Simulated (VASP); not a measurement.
OSZICAR of a VASP run on In₃₃P₃₁:

File OSZICAR:
```
...
       N       E                     dE             d eps       ncg     rms          rms(c)
DAV:   1    -0.250208082533E+03   -0.32089E+00   -0.32331E+00   356   0.290E+00    0.146E+00
RMM:   2    -0.250211809350E+03   -0.37268E-02   -0.27735E-01   322   0.927E-01    0.679E-01
RMM:   3    -0.250199915288E+03    0.11894E-01   -0.43737E-02   325   0.417E-01    0.281E-01
RMM:   4    -0.250199880511E+03    0.34777E-04   -0.11750E-02   349   0.203E-01    0.196E-01
RMM:   5    -0.250199727679E+03    0.15283E-03   -0.25482E-03   323   0.998E-02    0.103E-01
RMM:   6    -0.250199677560E+03    0.50119E-04   -0.10399E-03   332   0.559E-02    0.459E-02
RMM:   7    -0.250199656029E+03    0.21531E-04   -0.22577E-04   339   0.269E-02    0.348E-02
RMM:   8    -0.250199665829E+03   -0.98004E-05   -0.14635E-04   322   0.176E-02    0.140E-02
RMM:   9    -0.250199664091E+03    0.17383E-05   -0.26909E-05   221   0.964E-03
   2 F= -.25019966E+03 E0= -.25015536E+03  d E =-.312472E+00
       N       E                     dE             d eps       ncg     rms          rms(c)
DAV:   1    -0.250345810650E+03   -0.14614E+00   -0.54640E+00   339   0.383E+00    0.184E+00
RMM:   2    -0.250375473693E+03   -0.29663E-01   -0.47417E-01   322   0.121E+00    0.126E+00
RMM:   3    -0.250336177573E+03    0.39296E-01   -0.79884E-02   324   0.565E-01    0.391E-01
RMM:   4    -0.250335735234E+03    0.44234E-03   -0.21957E-02   346   0.279E-01    0.251E-01
RMM:   5    -0.250335591353E+03    0.14388E-03   -0.41102E-03   326   0.131E-01    0.161E-01
RMM:   6    -0.250335559299E+03    0.32054E-04   -0.19998E-03   326   0.777E-02    0.690E-02
RMM:   7    -0.250335510965E+03    0.48334E-04   -0.54795E-04   355   0.387E-02    0.522E-02
RMM:   8    -0.250335484700E+03    0.26265E-04   -0.26979E-04   327   0.240E-02    0.286E-02
RMM:   9    -0.250335492589E+03   -0.78888E-05   -0.60100E-05   279   0.136E-02
   3 F= -.25033549E+03 E0= -.25029615E+03  d E =-.448300E+00
       N       E                     dE             d eps       ncg     rms          rms(c)
DAV:   1    -0.250408504863E+03   -0.73020E-01   -0.12837E+00   356   0.199E+00    0.730E-01
RMM:   2    -0.250414592204E+03   -0.60873E-02   -0.91567E-02   322   0.602E-01    0.224E-01
RMM:   3    -0.250416210322E+03   -0.16181E-02   -0.19016E-02   346   0.281E-01    0.193E-01
RMM:   4    -0.250415886181E+03    0.32414E-03   -0.32477E-03   340   0.120E-01    0.132E-01
RMM:   5    -0.250415643824E+03    0.24236E-03   -0.17167E-03   322   0.736E-02    0.435E-02
RMM:   6    -0.250415703793E+03   -0.59969E-04   -0.55781E-04   325   0.412E-02    0.359E-02
RMM:   7    -0.250415679454E+03    0.24339E-04   -0.81604E-05   301   0.181E-02    0.279E-02
RMM:   8    -0.250415658981E+03    0.20473E-04   -0.17980E-04   321   0.174E-02    0.807E-03
RMM:   9    -0.250415660176E+03   -0.11954E-05   -0.20875E-05   198   0.911E-03
   4 F= -.25041566E+03 E0= -.25037873E+03  d E =-.801676E-01
       N       E                     dE             d eps       ncg     rms          rms(c)
DAV:   1    -0.250422797814E+03   -0.71388E-02   -0.11055E+00   356   0.184E+00    0.660E-01
RMM:   2    -0.250428072215E+03   -0.52744E-02   -0.81264E-02   323   0.560E-01    0.228E-01
RMM:   3    -0.250429919529E+03   -0.18473E-02   -0.18229E-02   346   0.263E-01    0.240E-01
RMM:   4    -0.250429018546E+03    0.90098E-03   -0.32372E-03   333   0.117E-01    0.117E-01
RMM:   5    -0.250428804472E+03    0.21407E-03   -0.19347E-03   322   0.759E-02    0.323E-02
RMM:   6    -0.250428848930E+03   -0.44457E-04   -0.46559E-04   338   0.388E-02    0.301E-02
RMM:   7    -0.250428818934E+03    0.29996E-04   -0.10010E-04   317   0.178E-02    0.189E-02
RMM:   8    -0.250428818216E+03    0.71840E-06   -0.86466E-05   297   0.128E-02
   5 F= -.25042882E+03 E0= -.25039190E+03  d E =-.933256E-01
       N       E                     dE             d eps       ncg     rms          rms(c)
DAV:   1    -0.250430681984E+03   -0.18630E-02   -0.88515E-02   356   0.521E-01    0.189E-01
RMM:   2    -0.250431096318E+03   -0.41433E-03   -0.64851E-03   323   0.158E-01    0.680E-02
RMM:   3    -0.250431236422E+03   -0.14010E-03   -0.14502E-03   346   0.739E-02    0.699E-02
RMM:   4    -0.250431154219E+03    0.82203E-04   -0.26190E-04   329   0.330E-02    0.327E-02
RMM:   5    -0.250431137499E+03    0.16720E-04   -0.15739E-04   323   0.215E-02    0.882E-03
RMM:   6    -0.250431140600E+03   -0.31008E-05   -0.33182E-05   223   0.107E-02
   6 F= -.25043114E+03 E0= -.25039424E+03  d E =-.956480E-01
       N       E                     dE             d eps       ncg     rms          rms(c)
DAV:   1    -0.250442962763E+03   -0.11825E-01   -0.86706E-01   338   0.157E+00    0.529E-01
RMM:   2    -0.250447985324E+03   -0.50226E-02   -0.59099E-02   322   0.491E-01    0.164E-01
RMM:   3    -0.250449185543E+03   -0.12002E-02   -0.11116E-02   330   0.231E-01    0.183E-01
RMM:   4    -0.250448798959E+03    0.38658E-03   -0.24474E-03   343   0.108E-01    0.120E-01
RMM:   5    -0.250448651457E+03    0.14750E-03   -0.54133E-04   326   0.525E-02    0.748E-02
RMM:   6    -0.250448677137E+03   -0.25680E-04   -0.88854E-04   328   0.414E-02    0.352E-02
RMM:   7    -0.250448629965E+03    0.47173E-04   -0.10082E-04   306   0.197E-02    0.188E-02
RMM:   8    -0.250448632751E+03   -0.27859E-05   -0.17971E-04   322   0.168E-02    0.119E-02
RMM:   9    -0.250448623375E+03    0.93755E-05   -0.31677E-05   229   0.954E-03
   7 F= -.25044862E+03 E0= -.25041172E+03  d E =-.174828E-01
       N       E                     dE             d eps       ncg     rms          rms(c)
DAV:   1    -0.250449431308E+03   -0.79856E-03   -0.41241E-01   340   0.108E+00    0.366E-01
RMM:   2    -0.250451823152E+03   -0.23918E-02   -0.28243E-02   322   0.339E-01    0.114E-01
RMM:   3    -0.250452418166E+03   -0.59501E-03   -0.54022E-03   330   0.160E-01    0.127E-01
RMM:   4    -0.250452237726E+03    0.18044E-03   -0.12066E-03   343   0.750E-02    0.832E-02
RMM:   5    -0.250452167903E+03    0.69823E-04   -0.25887E-04   325   0.366E-02    0.531E-02
RMM:   6    -0.250452181089E+03   -0.13186E-04   -0.45167E-04   327   0.293E-02    0.246E-02
RMM:   7    -0.250452158949E+03    0.22140E-04   -0.47424E-05   245   0.137E-02    0.135E-02
RMM:   8    -0.250452157074E+03    0.18752E-05   -0.84990E-05   287   0.114E-02
   8 F= -.25045216E+03 E0= -.25041526E+03  d E =-.210165E-01
       N       E                     dE             d eps       ncg     rms          rms(c)
DAV:   1    -0.250454807840E+03   -0.26489E-02   -0.14549E-01   354   0.666E-01    0.239E-01
RMM:   2    -0.250455771975E+03   -0.96413E-03   -0.11035E-02   323   0.214E-01    0.101E-01
RMM:   3    -0.250455947465E+03   -0.17549E-03   -0.23354E-03   341   0.101E-01    0.864E-02
RMM:   4    -0.250455826405E+03    0.12106E-03   -0.40657E-04   330   0.457E-02    0.472E-02
RMM:   5    -0.250455796705E+03    0.29700E-04   -0.27781E-04   323   0.291E-02    0.134E-02
RMM:   6    -0.250455802542E+03   -0.58375E-05   -0.66099E-05   266   0.146E-02
   9 F= -.25045580E+03 E0= -.25041894E+03  d E =-.364547E-02
       N       E                     dE             d eps       ncg     rms          rms(c)
DAV:   1    -0.250455998348E+03   -0.20164E-03   -0.59426E-02   364   0.426E-01    0.155E-01
RMM:   2    -0.250456399168E+03   -0.40082E-03   -0.48105E-03   323   0.140E-01    0.639E-02
RMM:   3    -0.250456494247E+03   -0.95079E-04   -0.11005E-03   345   0.674E-02    0.580E-02
RMM:   4    -0.250456443986E+03    0.50261E-04   -0.18020E-04   327   0.300E-02    0.323E-02
RMM:   5    -0.250456431068E+03    0.12918E-04   -0.11300E-04   321   0.189E-02    0.105E-02
RMM:   6    -0.250456435600E+03   -0.45319E-05   -0.34853E-05   221   0.103E-02
  10 F= -.25045644E+03 E0= -.25041957E+03  d E =-.427853E-02
       N       E                     dE             d eps       ncg     rms          rms(c)
DAV:   1    -0.250457692582E+03   -0.12615E-02   -0.10401E-01   338   0.567E-01    0.215E-01
RMM:   2    -0.250458453900E+03   -0.76132E-03   -0.83942E-03   322   0.184E-01    0.122E-01
RMM:   3    -0.250458363886E+03    0.90015E-04   -0.19004E-03   340   0.889E-02    0.703E-02
RMM:   4    -0.250458302097E+03    0.61788E-04   -0.32627E-04   337   0.404E-02    0.409E-02
RMM:   5    -0.250458288488E+03    0.13610E-04   -0.76620E-05   318   0.205E-02    0.319E-02
RMM:   6    -0.250458282443E+03    0.60448E-05   -0.12206E-04   323   0.168E-02    0.923E-03
RMM:   7    -0.250458279822E+03    0.26213E-05   -0.12127E-05   193   0.753E-03
  11 F= -.25045828E+03 E0= -.25042163E+03  d E =-.184422E-02
       N       E                     dE             d eps       ncg     rms          rms(c)
DAV:   1    -0.250458327119E+03   -0.44676E-04   -0.13885E-02   356   0.208E-01    0.796E-02
RMM:   2    -0.250458437577E+03   -0.11046E-03   -0.11867E-03   322   0.689E-02    0.446E-02
RMM:   3    -0.250458427021E+03    0.10556E-04   -0.26006E-04   338   0.332E-02    0.263E-02
RMM:   4    -0.250458418699E+03    0.83221E-05   -0.44856E-05   269   0.152E-02
  12 F= -.25045842E+03 E0= -.25042186E+03  d E =-.198310E-02
       N       E                     dE             d eps       ncg     rms          rms(c)
DAV:   1    -0.250459178186E+03   -0.75116E-03   -0.39979E-02   338   0.356E-01    0.161E-01
RMM:   2    -0.250459591639E+03   -0.41345E-03   -0.36662E-03   322   0.117E-01    0.122E-01
RMM:   3    -0.250459303799E+03    0.28784E-03   -0.73612E-04   329   0.563E-02    0.445E-02
RMM:   4    -0.250459285766E+03    0.18033E-04   -0.15795E-04   343   0.271E-02    0.270E-02
RMM:   5    -0.250459280738E+03    0.50277E-05   -0.32771E-05   219   0.129E-02
  13 F= -.25045928E+03 E0= -.25042304E+03  d E =-.862039E-03
```

Which electronic solver shows in the log?

It is blocked Davidson (ALGO = Normal, or the opening steps of other solvers) and then RMM-DIIS (ALGO = Fast or VeryFast). The INCAR had ALGO = Fast.

Can the final energy be trusted as converged?

The run converged. It stopped with EDIFF = 1E-5, NELM = 100, NSW = 60 and EDIFFG = -0.03 after 13 ionic steps (PBE GGA, plane waves, VASP's PBE PAW potentials (set 64)). The cell is charged, with a uniform compensating background. The supercell is sampled at Γ alone, which is coarse: total energies, pressure and levels can be off, energies of defects by several tenths of an eV.

The cell is a supercell with a defect, built from InP (zinc blende): In_P, charge -2. The run is not spin-polarised, so no state with unpaired spins was tried.
